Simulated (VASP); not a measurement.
Computed with PBE GGA, VASP's PBE PAW potentials (set 64) (plane waves; VASP).

The input files of a VASP run:

KPOINTS:
```
Automatic mesh
0
Gamma
12 12 12
0 0 0
```

INCAR:
```
SYSTEM  =  ZrN
PREC  =  Accurate; ENCUT  =  520; LREAL  =  .FALSE.
LASPH  =  .TRUE.
EDIFF  =  1E-6; NELM  =  100; ALGO  =  Normal
LMAXMIX  =  4
ISMEAR  =  1; SIGMA  =  0.1
GGA  =  PE
ISIF  =  2
LWAVE  =  .FALSE.; LCHARG  =  .FALSE.
```

File POSCAR:
```
ZrN
1
    0.0000000000     2.3147400000     2.3572810000
    2.3374260000     0.0000000000     2.3572810000
    2.3374260000     2.3147400000     0.0000000000
Zr N
1 1
Direct
  0.0000000000   0.0000000000   0.0000000000
  0.4938610000   0.5061390000   0.5061390000
```

POTCAR, in this order: Zr_sv N (PBE.64 set). Program: vasp_std.

Output of the run:

### OUTCAR
```
 ion  position               nearest neighbor table
   1  0.000  0.000  0.000-   2 2.31   2 2.31   2 2.31   2 2.36   2 2.36   2 2.37
   2  0.494  0.506  0.506-   1 2.31   1 2.31   1 2.31   1 2.36   1 2.36   1 2.37
  LATTYP: Found a face centered orthorhombic cell.
 ALAT       =     4.6294800000
 B/A-ratio  =     1.0098006688
 C/A-ratio  =     1.0183783060
 Subroutine PRICEL returns:
 Original cell was already a primitive cell.
 Subroutine GETGRP returns: Found  4 space group operations
The static configuration has the point symmetry C_2v.
The dynamic configuration has the point symmetry C_2v.
 Subroutine INISYM returns: Found  4 space group operations
 Subroutine IBZKPT returns following result:
 Found    280 irreducible k-points:

 Following reciprocal coordinates:
            Coordinates               Weight
  0.000000  0.000000  0.000000      1.000000
  0.083333 -0.000000 -0.000000      8.000000
  0.166667  0.000000 -0.000000      8.000000
  0.250000 -0.000000  0.000000      8.000000
  0.333333 -0.000000  0.000000      8.000000
  0.416667 -0.000000  0.000000      8.000000
  0.500000 -0.000000  0.000000      4.000000
  0.083333  0.083333  0.000000      2.000000
  0.166667  0.083333  0.000000      8.000000
  0.250000  0.083333 -0.000000      8.000000
  0.333333  0.083333  0.000000      8.000000
  0.416667  0.083333 -0.000000      8.000000
  0.500000  0.083333  0.000000      8.000000
 -0.416667  0.083333  0.000000      8.000000
 -0.333333  0.083333 -0.000000      8.000000
 -0.250000  0.083333 -0.000000      8.000000
 -0.166667  0.083333  0.000000      8.000000
 -0.083333  0.083333  0.000000      4.000000
  0.166667  0.166667  0.000000      2.000000
  0.250000  0.166667  0.000000      8.000000
  0.333333  0.166667  0.000000      8.000000
  0.416667  0.166667 -0.000000      8.000000
  0.500000  0.166667  0.000000      8.000000
 -0.416667  0.166667  0.000000      8.000000
 -0.333333  0.166667  0.000000      8.000000
 -0.250000  0.166667 -0.000000      8.000000
 -0.166667  0.166667  0.000000      4.000000
  0.250000  0.250000  0.000000      2.000000
  0.333333  0.250000  0.000000      8.000000
  0.416667  0.250000 -0.000000      8.000000
  0.500000  0.250000 -0.000000      8.000000
 -0.416667  0.250000  0.000000      8.000000
 -0.333333  0.250000 -0.000000      8.000000
 -0.250000  0.250000  0.000000      4.000000
  0.333333  0.333333  0.000000      2.000000
  0.416667  0.333333 -0.000000      8.000000
  0.500000  0.333333 -0.000000      8.000000
 -0.416667  0.333333  0.000000      8.000000
 -0.333333  0.333333 -0.000000      4.000000
  0.416667  0.416667  0.000000      2.000000
   k-points           NKPTS =    280   k-points in BZ     NKDIM =    280   number of bands    NBANDS=     12
   number of dos      NEDOS =    301   number of ions     NIONS =      2
   total plane-waves  NPLWV =  18816
   dimension x,y,z NGX =    28 NGY =   28 NGZ =   24
   dimension x,y,z NGXF=    56 NGYF=   56 NGZF=   48
   ions per type =               1   1
   PREC   = accura    normal or accurate (medium, high low for compatibility)
   ISTART =      0    job   : 0-new  1-cont  2-samecut
   ICHARG =      2    charge: 1-file 2-atom 10-const
   ISPIN  =      1    spin polarized calculation?
   LNONCOLLINEAR =      F non collinear calculations
   LSORBIT =      F    spin-orbit coupling
   INIWAV =      1    electr: 0-lowe 1-rand  2-diag
   ENCUT  =  520.0 eV  38.22 Ry    6.18 a.u.   6.14  6.17  6.12*2*pi/ulx,y,z
   NELM   =    100;   NELMIN=  2; NELMDL= -5     # of ELM steps
   EDIFF  = 0.1E-05   stopping-criterion for ELM
   LREAL  =      F    real-space projection
...
```

**OSZICAR**
```
       N       E                     dE             d eps       ncg     rms          rms(c)
DAV:   1     0.129801419922E+03    0.12980E+03   -0.94908E+03  6720   0.140E+03
DAV:   2    -0.165777017905E+02   -0.14638E+03   -0.13945E+03  8052   0.366E+02
DAV:   3    -0.235159575132E+02   -0.69383E+01   -0.68116E+01  9244   0.770E+01
DAV:   4    -0.238193162308E+02   -0.30336E+00   -0.30180E+00  9212   0.145E+01
DAV:   5    -0.238245358052E+02   -0.52196E-02   -0.52191E-02  9052   0.182E+00    0.198E+01
DAV:   6    -0.204507074059E+02    0.33738E+01   -0.18498E+01  8252   0.332E+01    0.821E+00
DAV:   7    -0.203529470591E+02    0.97760E-01   -0.12975E+00  8720   0.893E+00    0.556E+00
DAV:   8    -0.203341005197E+02    0.18847E-01   -0.26172E-01  7904   0.453E+00    0.991E-01
DAV:   9    -0.203260619604E+02    0.80386E-02   -0.76380E-02  8824   0.174E+00    0.461E-01
DAV:  10    -0.203254518940E+02    0.61007E-03   -0.56037E-03  7904   0.798E-01    0.208E-01
DAV:  11    -0.203254268120E+02    0.25082E-04   -0.47355E-04  7988   0.231E-01    0.319E-02
DAV:  12    -0.203254231377E+02    0.36743E-05   -0.84585E-06  9000   0.308E-02    0.928E-03
DAV:  13    -0.203254230794E+02    0.58232E-07   -0.48104E-07  4732   0.708E-03
   1 F= -.20325423E+02 E0= -.20325620E+02  d E =0.590407E-03
```

### OUTCAR
```
------------------------ aborting loop because EDIFF is reached ----------------------------------------
  FORCE on cell =-STRESS in cart. coord.  units (eV):
  Direction    XX          YY          ZZ          XY          YZ          ZX
  --------------------------------------------------------------------------------------
  Total       -1.7674597     -1.1889139     -2.2752658      0.0000000      0.0000000      0.0000000
  in kB     -111.0142342    -74.6757452   -142.9095628      0.0000000      0.0000000      0.0000000
  external PRESSURE =    -109.5331807 kB  Pullay stress =       0.0000000 kB
  volume of cell :       25.51
      direct lattice vectors                 reciprocal lattice vectors
     0.000000000  2.314740000  2.357281000    -0.213910515  0.216006981  0.212108781
     2.337426000  0.000000000  2.357281000     0.213910515 -0.216006981  0.212108781
     2.337426000  2.314740000  0.000000000     0.213910515  0.216006981 -0.212108781
  FREE ENERGIE OF THE ION-ELECTRON SYSTEM (eV)
  ---------------------------------------------------
  free  energy   TOTEN  =       -20.3254230794 eV

  energy  without entropy=      -20.3260134867  energy(sigma->0) =      -20.32561988
```
(Selected blocks of OUTCAR.)

The compound is ZrN in the rock salt structure. The cell was not relaxed at this level, atoms are displaced from their ideal sites. The electron count is odd and the run is not spin-polarised, which forces a metal.
